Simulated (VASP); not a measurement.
```
LiF
1.0
    2.86876     0.00000     0.00000
    0.00000     4.05704     0.00000
    0.00000     0.00000    26.57566
Li F
8 8
Cartesian
  0.00000   0.00000   8.41391
  1.43438   2.02852   9.57417
  0.00000   0.00000  11.16517
  1.43438   2.02852  12.53880
  0.00000   0.00000  14.03686
  1.43438   2.02852  15.41049
  0.00000   0.00000  17.00149
  1.43438   2.02852  18.16175
  1.43438   0.00000   9.64790
  0.00000   2.02852   8.28084
  1.43438   0.00000  12.56260
  0.00000   2.02852  11.12779
  1.43438   0.00000  15.44787
  0.00000   2.02852  14.01306
  1.43438   0.00000  18.29481
  0.00000   2.02852  16.92776
```

Computed with PBE GGA, VASP's PBE PAW potentials (set 64) (plane waves; VASP). Numerical set-up: PREC = Normal, 450 eV cut-off, 7×5×1 Γ-centred mesh, Gaussian smearing of 0.050 eV, potentials Li_sv F.

### Question
Estimate the energy per atom (σ→0), band gap (on the k-mesh) with the smallest direct gap where there is one.

### Answer

band gap (on the k-mesh): 6.12 eV
smallest direct gap (on the k-mesh): 6.12 eV
energy per atom (σ→0): -4.759 eV/atom

Total energies compare only between runs with the same potentials, cut-off and functional.

The cell is a thin slab with vacuum, built from LiF (rock salt): (110) face.
